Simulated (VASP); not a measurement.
# Al4V in VASP: single point with LDA

Aim: the single point of Al4V with LDA.

All numbers are computed with VASP 6.6.1; they aren't measurements. Logs are shortened: lines on timing, memory, paths and dates and some standing lists are left out, and cuts for length are marked.

## (1) The cell of the first run

The cell holds a slab with vacuum, 10 atoms: a = 4.050 Å, b = 4.050 Å, c = 25.100 Å, α = 90.00°, β = 90.00°, γ = 90.00°.

## (2) Single point, LDA, collinear spin, antiferromagnetic start

INCAR

```
SYSTEM = Al4V
ALGO = Normal
DIPOL = 0.5 0.5 0.501
EDIFF = 1E-6
ENCUT = 520
GGA = CA
IDIPOL = 3
ISIF = 2
ISMEAR = -1
ISPIN = 2
KPAR = 4
LASPH = .True.
LCHARG = .False.
LDIPOL = .True.
LMAXMIX = 4
LORBIT = 11
LREAL = .False.
LWAVE = .False.
MAGMOM = 0 0 0 0 0 0 0 0 3 -3
NBANDS = 40
NELM = 150
PREC = Accurate
SIGMA = 0.05
```

KPOINTS

```
k-points
0
Gamma
  16 16 1
  0 0 0
```

POSCAR

```
Al4V
1.0
    4.0500000000      0.0000000000      0.0000000000
    0.0000000000      4.0500000000      0.0000000000
    0.0000000000      0.0000000000     25.1000000000
Al V
8 2
Direct
    0.0000000000      0.0000000000      0.3386454183
    0.5000000000      0.5000000000      0.3386454183
    0.0000000000      0.5000000000      0.4193227092
    0.5000000000      0.0000000000      0.4193227092
    0.0000000000      0.0000000000      0.5027102873
    0.5000000000      0.5000000000      0.5027102765
    0.0000000000      0.5000000000      0.5868543697
    0.5000000000      0.0000000000      0.5868543697
    0.0000000000      0.0000000000      0.6585953503
    0.5000000000      0.5000000000      0.6585952539
```

Potentials or basis: VASP PAW LDA potentials, release 64 (Al, V_sv).

Run with:

```console
$ cat potpaw_LDA.64/Al/POTCAR potpaw_LDA.64/V_sv/POTCAR > POTCAR
$ mpirun -np 4 vasp_std > vasp.out
```

OUTCAR:

```text
SYSTEM = Al4V
   EDIFF = 1E-6
   ENCUT = 520
   GGA = CA
   ISIF = 2
   ISMEAR = -1
   ISPIN = 2
   LASPH = .True.
   LORBIT = 11
   LREAL = .False.
   NELM = 150
   PREC = Accurate

 ion  position               nearest neighbor table
   1  0.000  0.000  0.339-   2 2.86   2 2.86   2 2.86   2 2.86   3 2.86   4 2.86   4 2.86   3 2.86

   2  0.500  0.500  0.339-   1 2.86   1 2.86   1 2.86   1 2.86   4 2.86   4 2.86   3 2.86   3 2.86

   3  0.000  0.500  0.419-   4 2.86   4 2.86   4 2.86   4 2.86   2 2.86   2 2.86   1 2.86   1 2.86
                             6 2.91   6 2.91   5 2.91   5 2.91
   4  0.500  0.000  0.419-   3 2.86   3 2.86   3 2.86   3 2.86   2 2.86   1 2.86   1 2.86   2 2.86
                             6 2.91   6 2.91   5 2.91   5 2.91
   5  0.000  0.000  0.503-   6 2.86   6 2.86   6 2.86   6 2.86   4 2.91   4 2.91   3 2.91   3 2.91
                             7 2.93   8 2.93   8 2.93   7 2.93
   6  0.500  0.500  0.503-   5 2.86   5 2.86   5 2.86   5 2.86   4 2.91   3 2.91   3 2.91   4 2.91
                             7 2.93   8 2.93   7 2.93   8 2.93
   7  0.000  0.500  0.587-  10 2.71  10 2.71   9 2.71   9 2.71   8 2.86   8 2.86   8 2.86   8 2.86
                             5 2.93   5 2.93   6 2.93   6 2.93
   8  0.500  0.000  0.587-  10 2.71  10 2.71   9 2.71   9 2.71   7 2.86   7 2.86   7 2.86   7 2.86
                             5 2.93   5 2.93   6 2.93   6 2.93
   9  0.000  0.000  0.659-   7 2.71   8 2.71   7 2.71   8 2.71  10 2.86  10 2.86  10 2.86  10 2.86
[... 9 lines left out ...]
 A1 = (   4.0500000000,   0.0000000000,   0.0000000000)
 A2 = (   0.0000000000,   4.0500000000,   0.0000000000)
 A3 = (   0.0000000000,   0.0000000000,  25.1000000000)

Analysis of symmetry for initial positions (statically):
=====================================================================
 Subroutine PRICEL returns following result:

  LATTYP: Found a simple tetragonal cell.
 ALAT       =     2.8637824638
 C/A-ratio  =     8.7646322014
[... 12 lines left out ...]
 Subroutine GETGRP returns: Found  8 space group operations
 (whereof  8 operations were pure point group operations)
 out of a pool of 16 trial point group operations.

The static configuration has the point symmetry C_4v.

Analysis of symmetry for dynamics (positions and initial velocities):
=====================================================================
 Subroutine PRICEL returns following result:

  LATTYP: Found a simple tetragonal cell.
 ALAT       =     2.8637824638
 C/A-ratio  =     8.7646322014
[... 12 lines left out ...]
 Subroutine GETGRP returns: Found  8 space group operations
 (whereof  8 operations were pure point group operations)
 out of a pool of 16 trial point group operations.

The dynamic configuration has the point symmetry C_4v.

Analysis of structural, dynamic, and magnetic symmetry:
=====================================================================
 Subroutine PRICEL returns following result:

  LATTYP: Found a simple tetragonal cell.
 ALAT       =     2.8637824638
 C/A-ratio  =     8.7646322014
[... 12 lines left out ...]
 Subroutine GETGRP returns: Found  8 space group operations
 (whereof  8 operations were pure point group operations)
 out of a pool of 16 trial point group operations.

The overall configuration has the point symmetry C_4v.

 Subroutine INISYM returns: Found  8 space group operations
 (whereof  8 operations are pure point group operations),
 and found     2 'primitive' translations

----------------------------------------------------------------------------------------

                                     Primitive cell

  volume of cell :     205.8514

  direct lattice vectors                    reciprocal lattice vectors
     2.025000000 -2.025000000  0.000000000     0.246913580 -0.246913580  0.000000000
     2.025000000  2.025000000  0.000000000     0.246913580  0.246913580  0.000000000
     0.000000000  0.000000000 25.100000000     0.000000000  0.000000000  0.039840637

  length of vectors
     2.863782464  2.863782464 25.100000000     0.349188534  0.349188534  0.039840637

  position of ions in fractional coordinates (direct lattice)
     0.000000000  0.000000000  0.338645418
     0.500000000  0.500000000  0.419322709
     0.000000000  0.000000000  0.502710287
     0.500000000  0.500000000  0.586854370
     0.000000000  0.000000000  0.658595350

  ion indices of the primitive-cell ions
   primitive index   ion index
                 1           1
                 2           3
                 3           5
                 4           7
                 5           9

----------------------------------------------------------------------------------------

 KPOINTS: k-points

[... 76 lines left out ...]
   TEBEG  =    0.0;   TEEND  =   0.0 temperature during run
   PSTRESS=    0.0 pullay stress
   NELECT =      50.0000    total number of electrons
   NUPDOWN=      -1.0000    fix difference up-down
   EMIN   =  10.00;   EMAX   =-10.00  energy-range for DOS
   EFERMI =   0.00;   METHOD = LEGACY
   ISMEAR =    -1;   SIGMA  =   0.05  broadening in eV -4-tet -1-fermi 0-gaus
   EFERMI_NEDOS =   21; number of points for ismear=-14 and -15
   IALGO  =     38    algorithm
   IMIX   =      4    mixing-type and parameters
     AMIX     =   0.40;   BMIX     =  1.00
     AMIX_MAG =   1.60;   BMIX_MAG =  1.00
  volume/ion in A,a.u.               =      41.17       277.83
  Fermi-wavevector in a.u.,A,eV,Ry     =   0.810719  1.532036  8.942633  0.657265
  Thomas-Fermi vector in A             =   1.919946
   LORBIT       =     11    0 simple, 1 ext, 2 COOP (PROOUT), +10 PAW based schemes
   GGA     = CA    functional components
   LHFCALC =     F    Hartree Fock is set to
   AEXX    =    0.0000 exact exchange contribution
   IVDW    =     0    specifies the selected vdW correction
   LEPSILON=     F    determine dielectric tensor
   LRPA    =     F    only Hartree local field effects (RPA)
 spin polarized calculation
  energy-cutoff  :      520.00
  volume of cell :      411.70
 maximum number of plane-waves:     11155
   NGX = 15   NGY = 15   NGZ = 93

 number of electron      50.0000000 magnetization      -0.0000000

 dipolmoment           0.000000      0.000000     -0.004780 electrons x Angstroem

 number of electron      49.9999991 magnetization       0.0000000

 dipolmoment           0.000000      0.000000      0.031358 electrons x Angstroem

 Free energy of the ion-electron system (eV)
  ---------------------------------------------------
  ext. energy  EPLUGINS =         0.00000000
  ---------------------------------------------------
  free energy    TOTEN  =       -48.52211502 eV

  energy without entropy =      -48.43941797  energy(sigma->0) =      -48.48076649

 E-fermi :   0.3168     XC(G=0):  -5.1342

 val. band max:        0.3167842319   @ k =   0.0625   0.0625   0.0000
 cond. band min:       0.3245723226   @ k =   0.4375   0.1250   0.0000
 fundamental gap:      0.0077880906
 Fermi energy:         0.3168366858

 spin component 1

 k-point     1 :       0.0000    0.0000    0.0000
  band No.  band energies     occupation
      1     -63.0883      1.00000
      2     -63.0330      1.00000
      3     -37.4359      1.00000
      4     -37.3947      1.00000
      5     -37.3947      1.00000
      6     -37.3817      1.00000
[... 949 lines left out ...]
     36       3.0020      0.00000
     37       3.3288      0.00000

 [... further k-points ...]

 spin component 2

 k-point     1 :       0.0000    0.0000    0.0000
  band No.  band energies     occupation
      1     -63.0883      1.00000
      2     -63.0330      1.00000
      3     -37.4359      1.00000
      4     -37.3947      1.00000
      5     -37.3947      1.00000
      6     -37.3817      1.00000
[... 949 lines left out ...]
     36       3.0020      0.00000
     37       3.3288      0.00000

 [... further k-points ...]

 [bands above 37 left out]

------------------------ aborting loop because EDIFF is reached ----------------------------------------

 vacuum level on the upper side and lower side of the slab       (xc-potential included)         0.028        -0.329

  FORCE on cell =-STRESS in cart. coord.  units (eV):
  Direction    XX          YY          ZZ          XY          YZ          ZX
  --------------------------------------------------------------------------------------
  -------------------------------------------------------------------------------------
  Total      -14.8204830    -14.8204830     -3.7455934      0.0000000      0.0000000      0.0000000
  in kB      -57.6752084    -57.6752084    -14.5763049      0.0000000      0.0000000      0.0000000
  external PRESSURE =     -43.3089072 kB  Pullay stress =       0.0000000 kB

 VOLUME and BASIS-vectors are now :
 -----------------------------------------------------------------------------
  energy-cutoff  :      520.00
  volume of cell :      411.70
      direct lattice vectors                 reciprocal lattice vectors
     4.050000000  0.000000000  0.000000000     0.246913580  0.000000000  0.000000000
     0.000000000  4.050000000  0.000000000     0.000000000  0.246913580  0.000000000
     0.000000000  0.000000000 25.100000000     0.000000000  0.000000000  0.039840637

 POSITION                                       TOTAL-FORCE (eV/Angst)
 -----------------------------------------------------------------------------------
      0.00000      0.00000      8.50000         0.000000      0.000000      0.041765
      2.02500      2.02500      8.50000         0.000000      0.000000      0.041765
      0.00000      2.02500     10.52500         0.000000      0.000000      0.116046
      2.02500      0.00000     10.52500         0.000000      0.000000      0.116046
      0.00000      0.00000     12.61803         0.000000      0.000000      0.003890
      2.02500      2.02500     12.61803         0.000000      0.000000      0.003890
      0.00000      2.02500     14.73004         0.000000      0.000000      0.451415
      2.02500      0.00000     14.73004         0.000000      0.000000      0.451415
      0.00000      0.00000     16.53074        -0.000000     -0.000000     -0.613115
      2.02500      2.02500     16.53074        -0.000000      0.000000     -0.613115
 -----------------------------------------------------------------------------------
    total drift:                                0.000000     -0.000000      0.001192

  FREE ENERGIE OF THE ION-ELECTRON SYSTEM (eV)
  ---------------------------------------------------
  free  energy   TOTEN  =       -48.5221150153 eV

  energy  without entropy=      -48.4394179656  energy(sigma->0) =      -48.48076649

 vacuum level on the upper side and lower side of the slab         5.101         4.735

 total charge

# of ion       s       p       d       tot
------------------------------------------
    1        0.478   0.300   0.000   0.778
    2        0.478   0.300   0.000   0.778
    3        0.446   0.334   0.000   0.781
    4        0.446   0.334   0.000   0.781
    5        0.451   0.329   0.000   0.780
    6        0.451   0.329   0.000   0.780
    7        0.424   0.372   0.000   0.796
    8        0.424   0.372   0.000   0.796
    9        2.260   6.105   3.019  11.384
   10        2.260   6.105   3.019  11.384
--------------------------------------------------
tot          8.117  14.881   6.037  29.035

 magnetization (x)

# of ion       s       p       d       tot
------------------------------------------
    1       -0.000  -0.000   0.000  -0.000
    2        0.000   0.000   0.000   0.000
    3        0.000   0.000   0.000   0.000
    4        0.000   0.000   0.000   0.000
    5        0.000  -0.000   0.000   0.000
    6       -0.000   0.000   0.000  -0.000
    7        0.000   0.000   0.000   0.000
    8        0.000   0.000   0.000   0.000
    9        0.000  -0.000   0.000   0.000
   10       -0.000   0.000  -0.000  -0.000
--------------------------------------------------
tot          0.000   0.000   0.000   0.000
```

Run time: 12 min. Hardware: 4 MPI ranks of Intel Xeon Platinum 8488C (Sapphire Rapids), shared host; peak memory 1.1 GiB.

Results:

| Property | Result |
| --- | --- |
| Free energy | -48.5221 eV |
| Largest force | 0.613 eV/Å |
| Band gap on the k mesh | zero (filled and empty bands overlap) |
| Net moment | 0.00 μB per cell |
| Valence electrons inside the program's atomic spheres | Al 0.78, 0.80; V 11.38 |

Forces in eV/Å, atoms in the order of the input:
```
Al   0.000  0.000  0.042
Al   0.000  0.000  0.042
Al   0.000  0.000  0.116
Al   0.000  0.000  0.116
Al   0.000  0.000  0.004
Al   0.000  0.000  0.004
Al   0.000  0.000  0.451
Al   0.000  0.000  0.451
V    0.000  0.000 -0.613
V    0.000  0.000 -0.613
```
